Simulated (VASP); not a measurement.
VASP ran on this input.

### INCAR
```
SYSTEM = NbC
PREC = Accurate
ENCUT = 520
EDIFF = 1E-6
NELM = 100
ALGO = Normal
LREAL = .FALSE.
LASPH = .TRUE.
ISMEAR = 1
SIGMA = 0.1
GGA = PE
LMAXMIX = 4
LWAVE = .FALSE.
LCHARG = .FALSE.
ISIF = 2
ISPIN = 2
MAGMOM = 1.0 1.0 1.0 1.0
```

POSCAR:
```
NbC
1
    0.0000000000     2.2797000000     2.2797000000
    2.2797000000     0.0000000000     2.2797000000
    2.2797000000     2.2797000000     0.0000000000
Nb C
1 1
Direct
  0.0000000000   0.0000000000   0.0000000000
  0.5000000000   0.5000000000   0.5000000000
```

**KPOINTS**
```
Automatic mesh
0
Gamma
10 10 10
0 0 0
```

POTCAR, in this order: Nb_sv C (PBE.64 set). Program: vasp_std.

Question: One choice in this input is risky. Which, and does it do harm here?

Answer: The risk: MAGMOM holds more values than there are atoms. Here it does no harm: the run (PBE GGA, plane waves, VASP's PBE PAW potentials (set 64)) converges to the same energy and pressure as with the safe setting.
File OSZICAR:
```
       N       E                     dE             d eps       ncg     rms          rms(c)
DAV:   1     0.145274955111E+03    0.14527E+03   -0.92147E+03  2444   0.130E+03
DAV:   2    -0.149795370822E+02   -0.16025E+03   -0.15340E+03  2892   0.455E+02
DAV:   3    -0.232248180100E+02   -0.82453E+01   -0.79376E+01  3506   0.840E+01
DAV:   4    -0.237843312685E+02   -0.55951E+00   -0.55802E+00  3776   0.223E+01
DAV:   5    -0.238005821213E+02   -0.16251E-01   -0.16245E-01  3605   0.312E+00    0.135E+01
DAV:   6    -0.206517506897E+02    0.31488E+01   -0.14727E+01  3757   0.353E+01    0.396E+00
DAV:   7    -0.205127311640E+02    0.13902E+00   -0.84435E-01  3480   0.973E+00    0.226E+00
DAV:   8    -0.205029574234E+02    0.97737E-02   -0.14637E-01  3835   0.416E+00    0.140E+00
DAV:   9    -0.205033305558E+02   -0.37313E-03   -0.10581E-02  3694   0.104E+00    0.464E-01
DAV:  10    -0.205027958674E+02    0.53469E-03   -0.49395E-03  3681   0.730E-01    0.272E-01
DAV:  11    -0.205029592952E+02   -0.16343E-03   -0.88400E-04  2880   0.408E-01    0.420E-02
DAV:  12    -0.205029564226E+02    0.28727E-05   -0.13136E-04  3703   0.118E-01    0.232E-02
DAV:  13    -0.205029554824E+02    0.94019E-06   -0.74933E-06  3547   0.266E-02
   1 F= -.20502955E+02 E0= -.20503126E+02  d E =0.510525E-03  mag=    -0.0002
```

The compound is NbC in the rock salt structure. The cell was not relaxed at this level.
